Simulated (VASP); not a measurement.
Calculation: PBE GGA, VASP's PBE PAW potentials (set 64) (plane waves; VASP).

Input for VASP

### INCAR
```
# general
SYSTEM  = Yb
PREC    = Accurate
ENCUT   = 400   # plane-wave cut-off (eV)
LREAL   = F   # projection in real space or not
LASPH   = T   # aspherical one-centre terms

# electronic loop
EDIFF   = 1E-6   # SCF stop (eV)
NELM    = 100   # most electronic steps
ALGO    = Normal   # blocked Davidson
LMAXMIX = 6   # l cut-off of mixed one-centre charges

# smearing
ISMEAR  = 0   # Gaussian
SIGMA   = 0.05   # width (eV)

# functional
GGA     = PE   # PBE

# ions
IBRION  = 2   # conjugate gradients
NSW     = 60   # most ionic steps
ISIF    = 3   # ions, shape and volume
EDIFFG  = -0.01

# output
LWAVE   = F
LCHARG  = F
```

### POSCAR
```
Yb
1.0
  0.0000000000   2.7114732638   2.7114732638
  2.7114732638   0.0000000000   2.7114732638
  2.7114732638   2.7114732638   0.0000000000
Yb
1
Cartesian
  2.7114732638   2.7114732638   0.0000000000
```

**KPOINTS**
```
Automatic mesh
0
Gamma
8 8 8
0 0 0
```

POTCAR, in this order: Yb_2 (PBE.64 set). Program: vasp_std.

The resulting files:

File OSZICAR:
```
       N       E                     dE             d eps       ncg     rms          rms(c)
DAV:   1     0.198468467780E+01    0.19847E+01   -0.37299E+03   496   0.687E+02
DAV:   2    -0.143763540983E+01   -0.34223E+01   -0.33794E+01   584   0.437E+01
DAV:   3    -0.146146413507E+01   -0.23829E-01   -0.23828E-01   672   0.407E+00
DAV:   4    -0.146151356299E+01   -0.49428E-04   -0.49428E-04   648   0.149E-01
DAV:   5    -0.146151358392E+01   -0.20930E-07   -0.21043E-07   624   0.328E-03    0.773E+00
DAV:   6    -0.146996242006E+01   -0.84488E-02   -0.11053E-03   600   0.311E-01    0.463E+00
DAV:   7    -0.147476558137E+01   -0.48032E-02   -0.23736E-03   560   0.482E-01    0.513E-02
DAV:   8    -0.147477113719E+01   -0.55558E-05   -0.54104E-05   536   0.724E-02    0.159E-02
DAV:   9    -0.147477304069E+01   -0.19035E-05   -0.58257E-06   592   0.243E-02    0.337E-03
DAV:  10    -0.147477209628E+01    0.94441E-06   -0.22794E-06   480   0.120E-02
   1 F= -.14747721E+01 E0= -.14742082E+01  d E =-.147477E+01
```

### OUTCAR
```
------------------------ aborting loop because EDIFF is reached ----------------------------------------
  FORCE on cell =-STRESS in cart. coord.  units (eV):
  Direction    XX          YY          ZZ          XY          YZ          ZX
  --------------------------------------------------------------------------------------
  Total        0.0056765      0.0056765      0.0056765     -0.0000000     -0.0000000     -0.0000000
  in kB        0.2281106      0.2281106      0.2281106     -0.0000000     -0.0000000     -0.0000000
  external PRESSURE =       0.2281106 kB  Pullay stress =       0.0000000 kB
  volume of cell :       39.87
      direct lattice vectors                 reciprocal lattice vectors
     0.000000000  2.711473264  2.711473264    -0.184401597  0.184401597  0.184401597
     2.711473264  0.000000000  2.711473264     0.184401597 -0.184401597  0.184401597
     2.711473264  2.711473264  0.000000000     0.184401597  0.184401597 -0.184401597
 POSITION                                       TOTAL-FORCE (eV/Angst)
 -----------------------------------------------------------------------------------
      0.00000      0.00000      0.00000         0.000000      0.000000      0.000000
 -----------------------------------------------------------------------------------
    total drift:                               -0.000000     -0.000000     -0.000000
  FREE ENERGIE OF THE ION-ELECTRON SYSTEM (eV)
  ---------------------------------------------------
  free  energy   TOTEN  =        -1.4747720963 eV

  energy  without entropy=       -1.4736443224  energy(sigma->0) =       -1.47420821

 reached required accuracy - stopping structural energy minimisation
```
(Selected blocks of OUTCAR.)

The 4f electrons are frozen in the core of the lanthanide potential, so 4f levels are missing from the bands. In divalent Yb the 4f shell is full and carries no moment.

The compound is Yb in the fcc structure. It was relaxed first. The start is the result of an earlier pass.
